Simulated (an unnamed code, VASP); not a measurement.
**C ((8,8) graphene nanotube bundle): VASP beside the unnamed code**

Aim: how closely do two programs agree when they are given the same cell, functional and k mesh? Of the first pair: The structure shown is the start of the unnamed-code relaxation below; VASP solves that cell, so the two are compared at the walk's first step.

Program: the unnamed code. Level of theory: plane waves, with VASP 6.6.1 beside it; PBEsol. Results are calculated unless marked as measured.

## (1) The starting structure

The cell holds 191 atoms: 191 C. Cell: a = 14.150 Å, b = 14.150 Å, c = 14.760 Å, α = 90.0°, β = 90.0°, γ = 120.0°. It derives from C (graphene). As first built, before any earlier steps moved the atoms or strained the cell (in the runner's words): graphene sheet (a = 2.46 A) rolled into an (8,8) tube of diameter 10.85 A, 6 periods, hexagonal bundle with 3.3 A between walls; every coordinate displaced by a Gaussian of 0.05 A. The structure's axis is c. Nearest the centre at fractional (0.222, 0.779, 0.000): C190 at 1.41 Å, C188 at 1.42 Å, C29 at 1.42 Å, C191 at 2.45 Å, C187 at 2.45 Å, C31 at 2.45 Å, C28 at 2.45 Å, C189 at 2.46 Å.

## (2) the unnamed code: relaxation, PBEsol

The unnamed code runs on its default PAW (the set named soft_2) files.

The two programs are compared at the cell with which this relaxation starts, whose forces are those of its first step.

input.yaml reads:

```yaml
crystal:
  lattice:
    - [14.15015, 0.0, 0.0]
    - [-7.07508, 12.25439, 0.0]
    - [0.0, 0.0, 14.76]
  atoms:
    - { symbol: C, position: [0.40989, 0.05864, 0.08376] }
    - { symbol: C, position: [0.42881, 0.1158, 0.00042] }
[... 6 atom lines left out ...]
    - { symbol: C, position: [0.17074, 0.4417, 0.08375] }
    - { symbol: C, position: [0.11529, 0.42976, 0.16705] }
    - { symbol: C, position: [0.00069, 0.38447, 0.00036] }
[... 5 atom lines left out ...]
    - { symbol: C, position: [0.59134, 0.9425, 0.08366] }
    - { symbol: C, position: [0.57242, 0.88527, 0.00034] }
    - { symbol: C, position: [0.55726, 0.77859, 0.00036] }
[... 5 atom lines left out ...]
    - { symbol: C, position: [0.8303, 0.55952, 0.0837] }
    - { symbol: C, position: [0.88571, 0.57152, 0.00039] }
    - { symbol: C, position: [0.00039, 0.61687, 0.16705] }
    - { symbol: C, position: [0.0585, 0.64945, 0.08374] }
    - { symbol: C, position: [0.17011, 0.73093, 0.08375] }
    - { symbol: C, position: [0.31382, 0.88611, 0.1671] }
    - { symbol: C, position: [0.35223, 0.94326, 0.08376] }
[... 1 atom line left out ...]
    - { symbol: C, position: [0.4287, 0.11589, 0.16707] }
[... 15 atom lines left out ...]
    - { symbol: C, position: [0.57247, 0.88533, 0.167] }
[... 7 atom lines left out ...]
    - { symbol: C, position: [0.88573, 0.57142, 0.16701] }
[... 1 atom line left out ...]
    - { symbol: C, position: [0.05846, 0.64952, 0.25042] }
    - { symbol: C, position: [0.17, 0.73099, 0.25043] }
    - { symbol: C, position: [0.22235, 0.7794, 0.1671] }
[... 1 atom line left out ...]
    - { symbol: C, position: [0.35205, 0.94337, 0.25045] }
[... 29 atom lines left out ...]
    - { symbol: C, position: [0.22233, 0.77942, 0.33376] }
[... 34 atom lines left out ...]
    - { symbol: C, position: [0.40998, 0.05857, 0.75038] }
[... 8 atom lines left out ...]
    - { symbol: C, position: [0.11537, 0.42991, 0.83373] }
[... 16 atom lines left out ...]
    - { symbol: C, position: [0.0004, 0.6169, 0.83375] }
    - { symbol: C, position: [0.05853, 0.64946, 0.75046] }
    - { symbol: C, position: [0.17016, 0.73088, 0.75041] }
    - { symbol: C, position: [0.22246, 0.77932, 0.66709] }
    - { symbol: C, position: [0.31402, 0.88598, 0.83372] }
    - { symbol: C, position: [0.35235, 0.9432, 0.7504] }
    - { symbol: C, position: [0.40989, 0.0586, 0.91707] }
    - { symbol: C, position: [0.42879, 0.1158, 0.83369] }
[... 6 atom lines left out ...]
    - { symbol: C, position: [0.17073, 0.44172, 0.91708] }
    - { symbol: C, position: [0.11535, 0.42985, 0.00043] }
[... 6 atom lines left out ...]
    - { symbol: C, position: [0.59137, 0.9425, 0.91699] }
    - { symbol: C, position: [0.57238, 0.88527, 0.83365] }
[... 6 atom lines left out ...]
    - { symbol: C, position: [0.83031, 0.55964, 0.91703] }
    - { symbol: C, position: [0.88574, 0.57149, 0.83372] }
    - { symbol: C, position: [0.00036, 0.61694, 0.00044] }
    - { symbol: C, position: [0.05848, 0.64959, 0.91711] }
    - { symbol: C, position: [0.17006, 0.73097, 0.91709] }
    - { symbol: C, position: [0.22244, 0.77929, 0.83375] }
    - { symbol: C, position: [0.314, 0.88602, 0.00044] }
    - { symbol: C, position: [0.35227, 0.94323, 0.91708] }
kpoints:
  mp_grid: { grid: [1, 1, 1] }
hamiltonian:
  xc: pbesol
scf:
  occupations: { method: gaussian, width: 0.05 }
output:
  forces: true
  eigenvalues: true
relax:
  f_tol: 0.05
  max_steps: 90
```

On the command line:

```console
dft run input.yaml --threads 8 --pin off --max-ram 15872MiB --backend cpu --events-out ev --progress --plain --runs-dir out
```

Numbers of over 12 decimals in the logs are rounded to 6 here.

The log of the run:

```text
Engine: dft, aarch64-unknown-linux-gnu
Pseudopotentials: kind: paw
Pseudopotential: C, paw, valence charge 4, recommended cutoff 420 eV (normal), C.paw
Functional definition: PBEsol
  exchange = pbesol_x
  correlation = pbesol_c
Crystal: 191 atoms, lattice volume = 2559.406 Å³
Basis set: ecut = 420 eV, 49963 PW (Γ), exchange–correlation on 192×192×200 points (8 copies of the dense FFT grid, shifted against one another)
Bands: 573, of which v1, the nominal top of the filled ones, is band 382 counted from 1 (381 counted from 0)
Symmetry: 1 space group operations
Space group: P1 (ITA 1), of the structure as read, at distance tolerance 1.4e-4 Å
k-points: 1
Non-local potential: C, projectors of the file, l = 0: 2, l = 1: 2, l = 2: 1
PAW form: soft (Blöchl's): semilocal exchange-correlation on the pseudo side does not see the compensation charge
PAW frozen core: C, regenerated for the run's functional, and the local potential with it (the file was generated under x = pbe(κ = 0.804, μ = 0.219515), c = pbe(β = 0.066725))
PAW one-centre angular grid: C, 110 points (default); XC on 64 Gauss nodes
Initial density: superposition of atomic densities (neutral atoms: chi_scale 0, normalization atom), corrected by the library's trained network
Initial wavefunctions: pseudopotential atomic-orbital guess
Functional: x = pbesol(κ = 0.804, μ = 0.123457), c = pbesol(β = 0.046)
SCF iter   1: F=—  HF=-47095.440561 eV  |F-HF|=—  |Δ(HF+E_count)|=         —  Δρ=5.96e-3  dr2=1.69e0  ethr=1.77e-3  ⟨swp⟩=8.0  Hψ=2902  notcnv=0  defer=143
preconditioner: auto → LDOS  [insulator: Δε(μ)=0.174 eV  Ē_g=15.082 eV  σ=0.050 eV  W_gap=0.99  n_scr=466 (ndim 8)  ℏωp=20.3 eV  f_vac=0.334  D(μ)=2.62/eV (n_scr^D=2)  ε∞_Penn≈2.8  β→1.0]
SCF iter   2: F=—  HF=-47096.254841 eV  |F-HF|=—  |Δ(HF+E_count)|=   8.14e-1  Δρ=1.16e-2  dr2=1.10e1  ethr=2.22e-4  ⟨swp⟩=4.0  Hψ=1343  notcnv=0  defer=183  recentre
SCF iter   3: F=—  HF=-47095.369682 eV  |F-HF|=—  |Δ(HF+E_count)|=   8.85e-1  Δρ=3.26e-3  dr2=5.87e-1  ethr=2.22e-4  ⟨swp⟩=2.0  Hψ=687  notcnv=0  defer=183
SCF iter   4: F=—  HF=-47095.373847 eV  |F-HF|=—  |Δ(HF+E_count)|=   4.17e-3  Δρ=1.38e-3  dr2=1.19e-1  ethr=7.68e-5  ⟨swp⟩=1.0  Hψ=659  notcnv=0  defer=183
SCF iter   5: F=—  HF=-47095.367506 eV  |F-HF|=—  |Δ(HF+E_count)|=   6.34e-3  Δρ=7.10e-4  dr2=2.10e-2  ethr=1.56e-5  ⟨swp⟩=2.0  Hψ=617  notcnv=0  defer=183
SCF iter   6: F=—  HF=-47095.368326 eV  |F-HF|=—  |Δ(HF+E_count)|=   8.20e-4  Δρ=5.41e-4  dr2=1.15e-2  ethr=2.75e-6  ⟨swp⟩=2.0  Hψ=391  notcnv=0  defer=183
SCF iter   7: F=—  HF=-47095.368280 eV  |F-HF|=—  |Δ(HF+E_count)|=   4.60e-5  Δρ=3.63e-4  dr2=5.71e-3  ethr=1.51e-6  ⟨swp⟩=1.0  Hψ=390  notcnv=0  defer=183
SCF iter   8: F=—  HF=-47095.368157 eV  |F-HF|=—  |Δ(HF+E_count)|=   1.22e-4  Δρ=1.62e-4  dr2=1.13e-3  ethr=7.47e-7  ⟨swp⟩=2.0  Hψ=393  notcnv=0  defer=183
SCF iter   9: F=—  HF=-47095.368130 eV  |F-HF|=—  |Δ(HF+E_count)|=   2.74e-5  Δρ=6.64e-5  dr2=1.68e-4  ethr=1.48e-7  ⟨swp⟩=2.0  Hψ=619  notcnv=0  defer=183
SCF iter  10: F=—  HF=-47095.368121 eV  |F-HF|=—  |Δ(HF+E_count)|=   8.65e-6  Δρ=3.97e-5  dr2=6.41e-5  ethr=2.20e-8  ⟨swp⟩=2.0  Hψ=671  notcnv=0  defer=183
SCF iter  11: F=-47095.368101 eV  HF=-47095.368118 eV  |F-HF|=1.64e-5  |Δ(HF+E_count)|=   3.51e-6  Δρ=2.35e-5  dr2=2.27e-5  ethr=8.18e-9  ⟨swp⟩=29.0  Hψ=5415  notcnv=0
SCF 1 converged in 11 iterations: F = -47095.368101 eV  dr2 = 2.27e-5
  greatest PAW one-centre occupation: 0.673 electrons in one spin orbital (limit 2), on the C atom at site 185 (counted from 0), in its partial waves of l = 0
relax step   1: F+E_penalty+E_count = -47095.36810142 eV  Δ(F+E_penalty+E_count) = +0.000e0 eV  max|allowed force component| = 1.865e0 eV/Å  Δτ_max = 0.0000 Å  (11 SCF iters, dr2 threshold 6.25e-5 eV, accepted)
Initial density: handed on by an earlier stage of this run
Initial wavefunctions: those handed on with the density
iter 1 solved again at ethr=1.29e-4 eV; its pass at ethr=3.10e-3 eV (dr2=9.83e-1 eV) is discarded
SCF iter   1: F=—  HF=-47096.049238 eV  |F-HF|=—  |Δ(HF+E_count)|=         —  Δρ=7.44e-3  dr2=1.02e0  ethr=1.29e-4  ⟨swp⟩=1.0  Hψ=1636  notcnv=0  defer=183
preconditioner: auto → LDOS  [insulator: Δε(μ)=0.061 eV  Ē_g=14.768 eV  σ=0.050 eV  W_gap=0.61  n_scr=466 (ndim 8)  ℏωp=20.3 eV  f_vac=0.332  D(μ)=31.15/eV (n_scr^D=144)  ε∞_Penn≈2.9  β→1.0]
SCF iter   2: F=—  HF=-47095.917621 eV  |F-HF|=—  |Δ(HF+E_count)|=   1.32e-1  Δρ=4.08e-3  dr2=6.62e-1  ethr=1.29e-4  ⟨swp⟩=3.0  Hψ=771  notcnv=0  defer=183
SCF iter   3: F=—  HF=-47095.742246 eV  |F-HF|=—  |Δ(HF+E_count)|=   1.75e-1  Δρ=7.43e-4  dr2=1.90e-2  ethr=8.66e-5  ⟨swp⟩=2.0  Hψ=693  notcnv=0  defer=183
SCF iter   4: F=—  HF=-47095.740057 eV  |F-HF|=—  |Δ(HF+E_count)|=   2.19e-3  Δρ=4.33e-4  dr2=7.89e-3  ethr=2.48e-6  ⟨swp⟩=2.0  Hψ=801  notcnv=0  defer=183
[...]
- { symbol: C, position: [0.625509, 0.619394, 0.336630] }
    - { symbol: C, position: [0.697988, 0.577640, 0.503972] }
    - { symbol: C, position: [0.741523, 0.565875, 0.420738] }
    - { symbol: C, position: [0.841210, 0.564896, 0.421255] }
    - { symbol: C, position: [0.895058, 0.573582, 0.337616] }
    - { symbol: C, position: [0.011069, 0.618127, 0.504889] }
    - { symbol: C, position: [0.067749, 0.645168, 0.420806] }
    - { symbol: C, position: [0.179696, 0.725271, 0.419131] }
    - { symbol: C, position: [0.230726, 0.770797, 0.334576] }
    - { symbol: C, position: [0.322719, 0.884549, 0.497537] }
    - { symbol: C, position: [0.354696, 0.939958, 0.412657] }
    - { symbol: C, position: [0.413046, 0.059423, 0.579410] }
    - { symbol: C, position: [0.425030, 0.113535, 0.495554] }
    - { symbol: C, position: [0.435968, 0.218886, 0.495982] }
    - { symbol: C, position: [0.433239, 0.268193, 0.579701] }
    - { symbol: C, position: [0.402202, 0.349067, 0.580349] }
    - { symbol: C, position: [0.376536, 0.381627, 0.497283] }
    - { symbol: C, position: [0.307703, 0.427741, 0.497972] }
    - { symbol: C, position: [0.264340, 0.439600, 0.581541] }
    - { symbol: C, position: [0.164576, 0.440163, 0.582076] }
    - { symbol: C, position: [0.109297, 0.428645, 0.665618] }
    - { symbol: C, position: [-0.00545887, 0.382919, 0.499462] }
    - { symbol: C, position: [0.936532, 0.350639, 0.583028] }
    - { symbol: C, position: [0.825195, 0.268708, 0.583558] }
[...]
- { symbol: C, position: [0.847749, 0.581945, 0.920940] }
    - { symbol: C, position: [0.905694, 0.595873, 0.839254] }
    - { symbol: C, position: [0.015660, 0.636725, 0.00454529] }
    - { symbol: C, position: [0.080980, 0.684904, 0.925821] }
    - { symbol: C, position: [0.195174, 0.768653, 0.926338] }
    - { symbol: C, position: [0.239857, 0.787343, 0.835379] }
    - { symbol: C, position: [0.280840, 0.872606, -0.017327] }
    - { symbol: C, position: [0.349778, 0.943802, 0.912682] }
```

Elapsed: 6.3 min, on 8 threads of Arm Neoverse V2, shared host; peak memory 3.8 GiB.

In the SCF lines HF is the Harris–Foulkes energy and dr2 the Hartree energy of the density residual, in eV; the loop may stop once dr2 is under the threshold and the program's other checks hold. Hψ counts applications of the Hamiltonian.

## (3) VASP: single point, PBEsol, start cell, pair 1

The same cell, functional, mesh and smearing now go to VASP, with its own data sets.

Lines of VASP's logs that name or quote its potential files are left out.

INCAR reads:

```
SYSTEM = C
PREC = Accurate
ENCUT = 520
EDIFF = 1E-06
NELM = 120
ISMEAR = 0
SIGMA = 0.05
LREAL = Auto
ALGO = Normal
GGA = PS
NBANDS = 515
LORBIT = 11
LWAVE = .FALSE.
LCHARG = .FALSE.
ISIF = 2
LASPH = .TRUE.
GGA_COMPAT = .FALSE.
EFERMI = MIDGAP
```

POSCAR reads:

```
C
1.0
   14.1501500000      0.0000000000      0.0000000000
   -7.0750800000     12.2543900000      0.0000000000
    0.0000000000      0.0000000000     14.7600000000
C
191
Direct
    0.4098885295      0.0586402098      0.0837601626
    0.4288094687      0.1158033978      0.0004200542
[... 6 atom lines left out ...]
    0.1707390794      0.4417029326      0.0837533875
    0.1152891983      0.4297561935      0.1670528455
    0.0006876139      0.3844663015      0.0003590786
[... 5 atom lines left out ...]
    0.5913424598      0.9425030540      0.0836585366
    0.5724201343      0.8852664229      0.0003387534
    0.5572563020      0.7785862862      0.0003590786
[... 5 atom lines left out ...]
    0.8302994985      0.5595219346      0.0836991870
    0.8857102571      0.5715176357      0.0003929539
    0.0003904188      0.6168728105      0.1670528455
    0.0585013489      0.6494488914      0.0837398374
    0.1701103864      0.7309298953      0.0837533875
    0.3138184030      0.8861069380      0.1671002710
    0.3522332886      0.9432619657      0.0837601626
[... 1 atom line left out ...]
    0.4286988752      0.1158931616      0.1670731707
[... 15 atom lines left out ...]
    0.5724739769      0.8853317056      0.1669986450
[... 7 atom lines left out ...]
    0.8857319656      0.5714197116      0.1670121951
[... 1 atom line left out ...]
    0.0584603328      0.6495223344      0.2504200542
    0.1699976063      0.7309870177      0.2504268293
    0.2223533862      0.7794023203      0.1671002710
[... 1 atom line left out ...]
    0.3520460507      0.9433680501      0.2504471545
[... 29 atom lines left out ...]
    0.2223262113      0.7794186410      0.3337601626
[... 34 atom lines left out ...]
    0.4099790150      0.0585667667      0.7503794038
[... 8 atom lines left out ...]
    0.1153737887      0.4299112400      0.8337330623
[... 16 atom lines left out ...]
    0.0003955922      0.6168972915      0.8337533875
    0.0585266303      0.6494570517      0.7504607046
    0.1701636430      0.7308809333      0.7504132791
    0.2224609928      0.7793207169      0.6670867209
    0.3140216686      0.8859763725      0.8337195122
    0.3523490555      0.9431966830      0.7503997290
    0.4098893298      0.0585994080      0.9170731707
    0.4287882675      0.1158033978      0.8336924119
[... 6 atom lines left out ...]
    0.1707331056      0.4417192533      0.9170799458
    0.1153522945      0.4298541176      0.0004268293
[... 6 atom lines left out ...]
    0.5913707280      0.9425030540      0.9169918699
    0.5723777319      0.8852664229      0.8336517615
[... 6 atom lines left out ...]
    0.8303071515      0.5596361794      0.9170325203
    0.8857404189      0.5714931547      0.8337195122
    0.0003594566      0.6169380932      0.0004403794
    0.0584788400      0.6495876172      0.9171070461
    0.1700601166      0.7309706970      0.9170867209
    0.2224376051      0.7792880755      0.8337533875
    0.3139996671      0.8860171743      0.0004403794
    0.3522664373      0.9432293243      0.9170799458
```

KPOINTS reads:

```
Automatic mesh
0
Gamma
1 1 1
0 0 0
```

Potentials, in the order of the species: C (PBE family, release 64).

On the command line:

```console
export OMP_NUM_THREADS=3
mpirun -np 1 vasp_gam
```

The log of the run:

```text
[banner, memory and clock lines left out]
running    1 mpi-ranks, on    1 nodes
[...]
Offloading initialized ...    1 GPUs detected
[...]
|                                                                             |
|               ----> ADVICE to this user running VASP <----                  |
|                                                                             |
|     You enforced a specific xc type in the INCAR file but a different       |
|     [... a line on the potential file left out ...]
|     I HOPE YOU KNOW WHAT YOU ARE DOING!                                     |
|                                                                             |

 LDA part: xc-table for (Slater+PW92), standard interpolation
 POSCAR, INCAR and KPOINTS ok, starting setup
[...]
entering main loop
       N       E                     dE             d eps       ncg     rms          rms(c)
DAV:   1     0.723697783997E+04    0.72370E+04   -0.40451E+05  1046   0.140E+03
DAV:   2    -0.966614439750E+03   -0.82036E+04   -0.77630E+04  1556   0.338E+02
DAV:   3    -0.190527873740E+04   -0.93866E+03   -0.92531E+03  1236   0.119E+02
DAV:   4    -0.193807620954E+04   -0.32797E+02   -0.32673E+02  1276   0.245E+01
[...]
DAV:  28    -0.181975850705E+04   -0.87573E-05   -0.68325E-06   780   0.186E-03    0.599E-03
DAV:  29    -0.181975850847E+04   -0.14215E-05   -0.10849E-06   764   0.111E-03    0.188E-03
DAV:  30    -0.181975850861E+04   -0.14046E-06   -0.94654E-08   748   0.512E-04
   1 F= -.18197585E+04 E0= -.18197352E+04  d E =-.465586E-01
```

OUTCAR, selected parts (step 3):

```text
  FREE ENERGIE OF THE ION-ELECTRON SYSTEM (eV)
  ---------------------------------------------------
  free  energy   TOTEN  =     -1819.7585086095 eV

  energy  without entropy=    -1819.7119499923  energy(sigma->0) =    -1819.73522930
```

The run ends at a pressure of 0.66 GPa, with forces up to 2.1 eV/Å.

(Continued in part 2 of 2.)

[Lines on the potential files, build, host, timing and source positions are cut from VASP's logs without a mark.]

[Logs are printed without paths, hosts, clocks, repeated set-up lines and the standing remarks that a program may print on its own settings, such as how far it seeks lower states.]

[Hosts, paths, dates, database ids (printed as entryN), source tags and the programs' standing remarks are cut or masked in the printed files.]

[VASP runs that did not converge can be left out without a line of their own.]
